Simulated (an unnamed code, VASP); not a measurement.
# Ga16P15N in two plane-wave programs

Aim: how closely do two programs agree when they are given the same cell, functional and k mesh? The cell is generated by rule, not measured, and may not be a known phase. The cell is taken from a series of runs on this material, whose earlier steps may have relaxed, scaled, displaced or heated it; both programs get it as it stands.

Method: plane waves, with VASP 6.6.1 beside it; LDA, in the unnamed code.

The structure was built from a prototype and need not be the compound's stable phase.

### Step 1. Starting point

Symmetry: I-43m, No. 217, cubic system. Conventional cell: a = 10.660 Å, b = 10.660 Å, c = 10.660 Å, α = 90.00°, β = 90.00°, γ = 90.00°. Nearest to Ga lie 4 P at 2.31 to 2.34 Å. Nearest to Ga lie 1 N at 2.01 Å and 3 P at 2.36 Å. Nearest to P lie 4 Ga at 2.34 Å. Nearest to P lie 4 Ga at 2.31 to 2.36 Å. Nearest to N lie 4 Ga at 2.01 Å. It derives from GaP. Farther neighbours and most contacts between anions are not listed.

### Step 2. VASP: G0W0 gap, LDA

Quasiparticle shifts depend on high empty states and on the cores, so they are the hardest test of two PAW sets.

Lines of VASP's logs that name or quote its potential files are left out.

The run reads the wave functions of an earlier VASP run, which isn't shown here.

Contents of INCAR:

```
SYSTEM = Ga16P15N
PREC = Accurate
ENCUT = 450
ISMEAR = 0
SIGMA = 0.01
LREAL = Auto
GGA = CA
NBANDS = 416
ALGO = EVGW0
NELMGW = 1
ENCUTGW = 34
NOMEGA = 64
PRECFOCK = Fast
NBANDSGW = 152
LWAVE = .FALSE.
LCHARG = .FALSE.
```

Contents of POSCAR:

```
Ga16P15N
1.0
   -5.3297628509      5.3297628509     -5.3297628509
    5.3297628509      5.3297628509      5.3297628509
    5.3297628509     -5.3297628509     -5.3297628509
Ga P N
16 15 1
Direct
    0.0023774915      0.9972391928      0.0000000000
    0.2527608072      0.5027608072      0.2551382986
    0.5000000000      0.9972391928      0.5023774915
    0.7551382986      0.5027608072      0.7527608072
    0.7472391928      0.2523774915      0.0000000000
    0.0023774915      0.7500000000      0.2472391928
    0.2448617014      0.2476225085      0.4976225085
    0.5000000000      0.7500000000      0.7820947147
    0.5000000000      0.5320947147      0.0000000000
    0.7179052853      0.9679052853      0.2179052853
    0.9976225085      0.4948617014      0.4976225085
    0.2527608072      0.0051382986      0.7527608072
    0.2820947147      0.7500000000      0.0000000000
    0.5000000000      0.2523774915      0.2472391928
    0.7472391928      0.7500000000      0.5023774915
    0.9976225085      0.2476225085      0.7448617014
    0.0000000000      0.2500000000      0.0000000000
    0.2548749376      0.7500000000      0.2449427124
    0.5000000000      0.2500000000      0.5000000000
    0.7449427124      0.7500000000      0.7548749376
    0.7449427124      0.5048749376      0.0000000000
    0.9900677749      0.9951250624      0.2451250624
    0.2550572876      0.5050572876      0.5099322251
    0.5000000000      0.9949427124      0.7548749376
    0.7451250624      0.2400677749      0.2451250624
    0.0000000000      0.7500000000      0.5000000000
    0.2550572876      0.2599322251      0.7550572876
    0.2548749376      0.9949427124      0.0000000000
    0.5000000000      0.5048749376      0.2449427124
    0.7451250624      0.9951250624      0.4900677749
    0.0099322251      0.5050572876      0.7550572876
    0.5000000000      0.7500000000      0.0000000000
```

Contents of KPOINTS:

```
Automatic mesh
0
Gamma
2 2 2
0 0 0
```

Potentials, in the order of the species: Ga_d_GW, P_GW and N_GW (LDA family, release 64).

On the command line:

```console
$ export OMP_NUM_THREADS=3
$ mpirun -np 1 vasp_std
```

Numbers of over 12 decimals in the logs are rounded to 6 here.

Output:

```text
[banner, memory and clock lines left out]
running    1 mpi-ranks, on    1 nodes
[...]
Offloading initialized ...    1 GPUs detected
[...]
|                                                                             |
|           W    W    AA    RRRRR   N    N  II  N    N   GGGG   !!!           |
|           W    W   A  A   R    R  NN   N  II  NN   N  G    G  !!!           |
|           W    W  A    A  R    R  N N  N  II  N N  N  G       !!!           |
|           W WW W  AAAAAA  RRRRR   N  N N  II  N  N N  G  GGG   !            |
|           WW  WW  A    A  R   R   N   NN  II  N   NN  G    G                |
|           W    W  A    A  R    R  N    N  II  N    N   GGGG   !!!           |
|                                                                             |
|     The default for ENCUTGWSOFT is different in this version of VASP.       |
|     please manually set ENCUTGWSOFT =34 in the INCAR file.                  |
|                                                                             |

[...]
69.862    0.000   86.820    0.000  114.971    0.000  170.692    0.000
 responsefunction array rank=     276
 LDA part: xc-table for (Slater(with rela. corr.)+CA(PZ))
 , standard interpolation

 allocating  64 responsefunctions rank=   276
 shmem allocating  64 responsefunctions rank=   276
 response function shared by NCSHMEM nodes    1
 Doing            64  frequencies on each core in blocks of            64
NQ=   1    0.0000    0.0000    0.0000,
|.........|.........|.........|.........|.........|.........|.........|.........
 performed       1006000 updates of chi_q(r,r)
 total number of BLAS operations        499.02 Gflops
NQ=   2    0.5000    0.0000    0.0000,
|.........|.........|.........|.........|.........|.........|.........|.........
 performed       2517000 updates of chi_q(r,r)
 total number of BLAS operations       1420.41 Gflops
NQ=   3    0.5000    0.5000    0.5000,
|.........|.........|.........|.........|.........|.........|.........|.........
 performed       3523000 updates of chi_q(r,r)
 total number of BLAS operations       1989.90 Gflops
 resolving degeneracies of screened two electron integrals

 calculate QP shifts <psi_nk| G(iteration)W_0 |psi_nk>: iteration 1
 entering main loop
[key lines of the parts left out:]
E-fermi :   5.1072
```

Parts of OUTCAR (step 2):

```text
 QP shifts <psi_nk| G(iteration)W_0 |psi_nk>: iteration 1
 for sc-GW calculations column KS-energies equals QP-energies in previous step
 and V_xc(KS)=  KS-energies - (<T + V_ion + V_H > + <T+V_H+V_ion>^1  + <V_x>^1)
 k-point   1 :       0.0000    0.0000    0.0000
  band No.  KS-energies  QP-energies   sigma(KS)   V_xc(KS)     V^pw_x(r,r')   Z            occupation Imag(sigma)
    ...
    141       3.5543       3.8518     -11.9233     -12.3134     -14.2637       0.7625       2.0000       0.0575
    142       4.6239       4.9969     -12.5223     -13.0059     -14.5966       0.7713       2.0000       0.0486
    143       4.6239       4.9969     -12.5223     -13.0059     -14.5966       0.7713       2.0000       0.0486
    144       4.6239       4.9969     -12.5223     -13.0059     -14.5966       0.7713       2.0000       0.0486
    145       5.5905       6.4842      -9.8729     -11.0127      -6.7253       0.7841       0.0000      -0.0528
    146       5.9990       6.6544      -8.9224      -9.7536      -5.6777       0.7885       0.0000      -0.0535
    147       5.9990       6.6544      -8.9224      -9.7536      -5.6777       0.7885       0.0000      -0.0535
    148       6.3603       7.2775      -9.3473     -10.5174      -6.1615       0.7838       0.0000      -0.0537
    ...

[... 3 further parts left out ...]
[key lines of the parts left out:]
E-fermi :   5.1072
```

### Step 3. The unnamed code: G0W0 gap, LDA

The unnamed code runs on its default PAW (the set named soft_2) files.

The same cell, functional (in two slightly different forms) and mesh now go to the unnamed code, which takes its cutoff from its data sets.

Contents of input.yaml:

```yaml
crystal:
  lattice:
    - [-5.3297628509, 5.3297628509, -5.3297628509]
    - [5.3297628509, 5.3297628509, 5.3297628509]
    - [5.3297628509, -5.3297628509, -5.3297628509]
  atoms:
    - { symbol: Ga, position: [0.0023774915, -0.0027608072, 0.0] }
    - { symbol: Ga, position: [0.2527608072, 0.5027608072, 0.2551382986] }
    - { symbol: Ga, position: [0.5, -0.0027608072, 0.5023774915] }
    - { symbol: Ga, position: [0.7551382986, 0.5027608072, 0.7527608072] }
    - { symbol: Ga, position: [0.7472391928, 0.2523774915, 0.0] }
    - { symbol: Ga, position: [0.0023774915, 0.75, 0.2472391928] }
    - { symbol: Ga, position: [0.2448617014, 0.2476225085, 0.4976225085] }
    - { symbol: Ga, position: [0.5, 0.75, 0.7820947147] }
    - { symbol: Ga, position: [0.5, 0.5320947147, 0.0] }
    - { symbol: Ga, position: [0.7179052853, -0.0320947147, 0.2179052853] }
    - { symbol: Ga, position: [-0.0023774915, 0.4948617014, 0.4976225085] }
    - { symbol: Ga, position: [0.2527608072, 0.0051382986, 0.7527608072] }
    - { symbol: Ga, position: [0.2820947147, 0.75, 0.0] }
    - { symbol: Ga, position: [0.5, 0.2523774915, 0.2472391928] }
    - { symbol: Ga, position: [0.7472391928, 0.75, 0.5023774915] }
    - { symbol: Ga, position: [-0.0023774915, 0.2476225085, 0.7448617014] }
    - { symbol: P, position: [0.0, 0.25, 0.0] }
    - { symbol: P, position: [0.2548749376, 0.75, 0.2449427124] }
    - { symbol: P, position: [0.5, 0.25, 0.5] }
    - { symbol: P, position: [0.7449427124, 0.75, 0.7548749376] }
    - { symbol: P, position: [0.7449427124, 0.5048749376, 0.0] }
    - { symbol: P, position: [-0.0099322251, -0.0048749376, 0.2451250624] }
    - { symbol: P, position: [0.2550572876, 0.5050572876, 0.5099322251] }
    - { symbol: P, position: [0.5, -0.0050572876, 0.7548749376] }
    - { symbol: "N", position: [0.5, 0.75, 0.0] }
    - { symbol: P, position: [0.7451250624, 0.2400677749, 0.2451250624] }
    - { symbol: P, position: [0.0, 0.75, 0.5] }
    - { symbol: P, position: [0.2550572876, 0.2599322251, 0.7550572876] }
    - { symbol: P, position: [0.2548749376, -0.0050572876, 0.0] }
    - { symbol: P, position: [0.5, 0.5048749376, 0.2449427124] }
    - { symbol: P, position: [0.7451250624, -0.0048749376, 0.4900677749] }
    - { symbol: P, position: [0.0099322251, 0.5050572876, 0.7550572876] }
kpoints:
  mp_grid: { grid: [2, 2, 2] }
hamiltonian:
  xc: lda
scf:
  occupations: { method: fixed }
gw:
  n_empty_bands: 272
  ecut_chi: 34
  qp_bands: [v4, c4]
  qp_kpoints: band_edges
  screening: { model: contour_deformation }
```

On the command line:

```console
$ dft run input.yaml --threads 3 --pin off --max-ram 92160MiB --backend cuda --devices 1 --max-vram 13GiB --events-out ev --progress --plain --runs-dir out
```

Output:

```text
GPUs: using 1 of 1 available (devices: 1).
Engine: dft, x86_64-unknown-linux-gnu
Pseudopotentials: kind: paw
Pseudopotential: Ga, paw, valence charge 13, recommended cutoff 420 eV (normal), Ga.paw
Pseudopotential: P, paw, valence charge 5, recommended cutoff 420 eV (normal), P.paw
Pseudopotential: N, paw, valence charge 5, recommended cutoff 420 eV (normal), N.paw
Functional definition: SPW92
  exchange = slater_x
  correlation = pw_c
device memory: the entry about to start is reckoned to put 6.1 GiB on a device that reports 52.1 GiB free (of which the cap on the GPU budget leaves the run 13.0 GiB)
GPU FFT provider: cuFFT
GPU libraries: cuBLAS 13.8.2, cuFFT 12.4.0, cuSOLVER 12.3.4
Crystal: 32 atoms, lattice volume = 605.597 Å³
Basis set: ecut = 420 eV, 11849 PW (Γ)
Bands: 176, of which v1, the nominal top of the filled ones, is band 144 counted from 1 (143 counted from 0)
Symmetry: 24 space group operations
Space group: I-43m (ITA 217), of the structure as read, at distance tolerance 8.5e-5 Å
k-points: 3 of 8
Non-local potential: Ga, projectors of the file, l = 0: 2, l = 1: 2, l = 2: 3, l = 3: 1
Non-local potential: P, projectors of the file, l = 0: 2, l = 1: 2, l = 2: 2
Non-local potential: N, projectors of the file, l = 0: 2, l = 1: 2, l = 2: 1
PAW form: soft (Blöchl's): semilocal exchange-correlation on the pseudo side does not see the compensation charge
PAW frozen core: Ga, regenerated for the run's functional, and the local potential with it (the file was generated under x = pbe(κ = 0.804, μ = 0.219515), c = pbe(β = 0.066725))
PAW frozen core: P, regenerated for the run's functional, and the local potential with it (the file was generated under x = pbe(κ = 0.804, μ = 0.219515), c = pbe(β = 0.066725))
PAW frozen core: N, regenerated for the run's functional, and the local potential with it (the file was generated under x = pbe(κ = 0.804, μ = 0.219515), c = pbe(β = 0.066725))
PAW one-centre angular grid: Ga, 590 points (default); XC on 64 Gauss nodes
PAW one-centre angular grid: P, 110 points (default); XC on 64 Gauss nodes
PAW one-centre angular grid: N, 110 points (default); XC on 64 Gauss nodes
Initial density: superposition of atomic densities (neutral atoms: chi_scale 0, normalization atom), corrected by the library's trained network
Initial wavefunctions: pseudopotential atomic-orbital guess
GPU buffer pool allocated for 262144 grid points (all kernels)
GPU transforms: local potential and band sums: pruned to the plane-wave sphere, on 64×64×64
Functional: x = slater, c = lda
SCF iter   1: F=—  HF=-70587.521149 eV  |F-HF|=—  |Δ(HF+E_count)|=         —  Δρ=7.27e-3  dr2=2.79e-1  ethr=1.77e-3  ⟨swp⟩=6.0  Hψ=1673  notcnv=0  defer=83
preconditioner: auto → Resta (q_TF=auto, 2.410 Å⁻¹)  ε∞=4.3  [insulator: Δε(μ)=0.907 eV  Ē_g=14.131 eV  n_scr=140 (ndim 8)  ℏωp=25.6 eV  f_vac=0.006  ε∞_Penn≈4.3]
SCF iter   2: F=—  HF=-70587.451014 eV  |F-HF|=—  |Δ(HF+E_count)|=   7.01e-2  Δρ=3.29e-3  dr2=5.79e-2  ethr=9.70e-5  ⟨swp⟩=2.7  Hψ=1055  notcnv=0  defer=87
SCF iter   3: F=—  HF=-70587.439730 eV  |F-HF|=—  |Δ(HF+E_count)|=   1.13e-2  Δρ=1.76e-3  dr2=2.06e-2  ethr=2.01e-5  ⟨swp⟩=3.0  Hψ=930  notcnv=0  defer=87
SCF iter   4: F=—  HF=-70587.435909 eV  |F-HF|=—  |Δ(HF+E_count)|=   3.82e-3  Δρ=4.08e-4  dr2=8.31e-4  ethr=7.15e-6  ⟨swp⟩=3.0  Hψ=917  notcnv=0  defer=87
SCF iter   5: F=—  HF=-70587.435925 eV  |F-HF|=—  |Δ(HF+E_count)|=   1.62e-5  Δρ=1.19e-4  dr2=7.06e-5  ethr=2.88e-7  ⟨swp⟩=2.3  Hψ=876  notcnv=0  defer=87
SCF iter   6: F=—  HF=-70587.435904 eV  |F-HF|=—  |Δ(HF+E_count)|=   2.06e-5  Δρ=4.22e-5  dr2=1.41e-5  ethr=2.45e-8  ⟨swp⟩=2.3  Hψ=908  notcnv=0  defer=87
SCF iter   7: F=—  HF=-70587.435903 eV  |F-HF|=—  |Δ(HF+E_count)|=   9.38e-7  Δρ=1.25e-5  dr2=1.20e-6  ethr=4.91e-9  ⟨swp⟩=2.0  Hψ=879  notcnv=0  defer=87
SCF iter   8: F=-70587.435904 eV  HF=-70587.435904 eV  |F-HF|=1.02e-8  |Δ(HF+E_count)|=   3.10e-7  Δρ=2.50e-6  dr2=4.79e-8  ethr=3.47e-11  ⟨swp⟩=11.7  Hψ=3078  notcnv=0
SCF 1 converged in 8 iterations: F = -70587.435904 eV  dr2 = 4.79e-8
  greatest PAW one-centre occupation: 0.995 electrons in one spin orbital (limit 2), on the Ga atom at site 12 (counted from 0), in its partial waves of l = 2
device memory: the entry about to start is reckoned to put 6.8 GiB (of the 7.3 GiB reckoned in all, the device holds 0.5 GiB already) on a device that reports 54.5 GiB free (of which the cap on the GPU budget leaves the run 12.5 GiB)
NSCF: frozen V_eff on 3 k-points
the band table was solved once the SCF had ended and its energy, with any forces and stress, was formed, with the checks that follow a solve (1838 applications of the Hamiltonian). They found nothing against the state; the energy, forces and stress were not computed again (output.eigenvalues in the input reference)
[...]
NSCF: frozen V_eff on 3 k-points
G₀W₀ screening: q 1/3
[... further progress lines ...]
device memory: the entry about to start is reckoned to put 1.8 GiB on a device that reports 51.4 GiB free (of which the cap on the GPU budget leaves the run 13.0 GiB)
NSCF: frozen V_eff on 1 k-points
SCF converged after 8 iterations
Free energy (F): -70587.435904 eV
Harris-Foulkes:  -70587.435904 eV  (|F-HF|=1.02e-8)
Internal energy: -70587.435904 eV  (E = F + TS)
E sigma→0 (E₀):  -70587.435904 eV
Fermi energy:    7.476007 eV
--- Per-component energies (eV) ---
  E_band       = -885.367321
  E_kinetic    = 3062.131963
  E_local      = -34991.665522  (includes V_loc(G=0)·N_el)
  E_nonlocal   = 7408.447695
  E_hartree    = 16172.356046
  E_xc         = -2088.024516
  E_vxc        = -1939.738367  (∫ρ·V_xc dr)
  E_paw        = -38826.246150  (= ΣΔE_a)
  E_vpaw       = -6769.256112  (= ΣTr[D̂ρ^β])
  E_aug_tail   = -0.001887  (compensation charges beyond the density's cutoff)
  E_ewald      = -21353.929528
  E_core_change = 29.495995  (= ΣΔE_core)
  E_smearing   = -0.000000  (= −TS)
  E_closure    = 0.000000  (closes the sum)
  Σ components = -70587.435904   (vs F -70587.435904, Δ=0.00e0)
--- Band table (eV) ---
  k-point 0: bands = [... 140 lower, 6.4063, 7.4760, 7.4760, 7.4760, 8.4348, 8.8541, 8.8541, 9.2071, ... 28 higher]
  k-point 1: bands = [... 140 lower, 6.1215, 6.1418, 6.9937, 7.3410, 9.1825, 9.6430, 9.6744, 9.8133, ... 28 higher]
  k-point 2: bands = [... 140 lower, 6.3815, 6.3815, 6.4983, 6.4983, 8.5243, 9.2769, 9.2769, 9.2769, ... 28 higher]
--- G₀W₀: contour deformation, 6 samples at zero and on the imaginary axis and 1 off it, 8 q-points, 272 empty bands' worth ---
  eigenvalues of the whole cell's RPA ε∞ on this k-mesh (on a slab, of 1 + 4πα/V) = 13.7390, 13.7390, 13.7390; static W/v taken at q = 0 is 0.072786
  bands read: the sum over 416 bands ends inside a degenerate multiplet in 1 slot, whose members it reads at an even weight; the widest, k=2: bands 415 to 417 (counted from 1) at 2/3 each
  gw.qp_kpoints: band_edges: 3 of 3 stored k-points solved, in 1 pass; an edge of the gap read off the rows below is read off those points alone
  `?` marks the rows in doubt; gw_qp.tsv's column doubts and the gw_qp event give each row's grounds
    ik  band        ε_KS         Σx   Σc(E_QP)       V_xc       Z   E_QP_lin       E_QP  E_QP is
     0   141      6.4063   -16.6709     2.2374   -14.7248  0.7594     6.6957     6.6975  root
     0   142      7.4760   -17.4724     1.9521   -15.8874  0.7669     7.8405     7.8430  root
     0   143      7.4760   -17.4724     1.9521   -15.8874  0.7669     7.8405     7.8430  root
     0   144      7.4760   -17.4724     1.9521   -15.8874  0.7669     7.8405     7.8430  root
     0   145      8.4348    -9.0394    -3.4650   -13.3497  0.7810     9.3415     9.2800  root ?
     0   146      8.8541    -7.3061    -3.4487   -11.3903  0.7859     9.5072     9.4896  root
     0   147      8.8541    -7.3061    -3.4487   -11.3903  0.7859     9.5072     9.4896  root
     0   148      9.2071    -8.1070    -3.5144   -12.4656  0.7810    10.1126    10.0513  root ?
     1   141      6.1215   -16.5533     2.2902   -14.5301  0.7575     6.3870     6.3886  root
     1   142      6.1418   -16.3416     2.2045   -14.4041  0.7581     6.4071     6.4087  root
     1   143      6.9937   -17.4436     2.0910   -15.7158  0.7638     7.3544     7.3570  root
     1   144      7.3410   -17.2243     1.9683   -15.6235  0.7666     7.7059     7.7084  root
     1   145      9.1825    -8.6655    -3.4995   -13.0079  0.7778    10.0863    10.0254  root ?
     1   146      9.6430    -7.6035    -3.5819   -11.9590  0.7819    10.4545    10.4165  root ?
     1   147      9.6744    -8.7254    -3.4452   -13.2243  0.7766    10.6541    10.7280  root
     1   148      9.8133    -9.2394    -3.4061   -13.8035  0.7735    10.9211    10.9713  root
     2   141      6.3815   -16.8346     2.2379   -14.8982  0.7609     6.6810     6.6830  root
     2   142      6.3815   -16.8346     2.2379   -14.8982  0.7609     6.6810     6.6830  root
     2   143      6.4983   -16.7847     2.2453   -14.8458  0.7607     6.8029     6.8047  root
     2   144      6.4983   -16.7847     2.2453   -14.8458  0.7607     6.8029     6.8047  root
     2   145      8.5243    -9.5673    -3.2233   -13.9023  0.7803     9.5737     9.6360  root
     2   146      9.2769    -9.4411    -3.3977   -14.0529  0.7803    10.4456    10.4910  root
     2   147      9.2769    -9.4411    -3.3977   -14.0529  0.7803    10.4456    10.4910  root
     2   148      9.2769    -9.4411    -3.3977   -14.0529  0.7803    10.4456    10.4910  root
```

Wall time 14 s (1 × NVIDIA H100 80GB HBM3 (shared by up to 6 runs) with 3 threads of AMD EPYC 7R13 (Zen 3), shared host); peak memory 1.7 GiB.

The column dr2 measures how far the density is from self-consistency, as an energy; F and HF (Harris–Foulkes) agree once it is small.

### Step 4. Differences

Known differences besides the potentials themselves: the two LDA forms differ slightly; fixed occupations in the unnamed code, narrow Gaussian smearing in VASP; the cutoff is 420 eV in the unnamed code and 450 eV in VASP (PREC = Accurate, projectors in real space); VASP's log shows a relativistic correction to its local exchange, the unnamed code's none; the unnamed code integrates over frequency by contour deformation, VASP on a grid of NOMEGA points; the unnamed code's G0W0 levels solve the quasiparticle equation, VASP's are linearised. Total energies have different zeros and are not compared.

Compared:

```csv
quantity,unnamed code,VASP,difference
G0W0 gap on the mesh (eV),1.44,1.49,-0.05
Kohn-Sham gap under it (eV),0.96,0.97,-0.01
```

### Step 5. Summary of results

* difference in G0W0 gap on the mesh (G0W0 gap, LDA): -0.050 eV

In words: The difference in G0W0 gap on the mesh is -0.050 eV (G0W0 gap, LDA). Such differences can come from data sets, numerical settings and the points named under the comparisons, not from the functional's error against experiment.

[Lines on the potential files, build, host, timing and source positions are cut from VASP's logs without a mark.]

[Logs are printed without paths, hosts, clocks, repeated set-up lines and the standing remarks that a program may print on its own settings, such as how far it seeks lower states.]

[Hosts, paths, dates, database ids (printed as entryN), source tags and the programs' standing remarks are cut or masked in the printed files.]

[VASP runs that did not converge can be left out without a line of their own.]
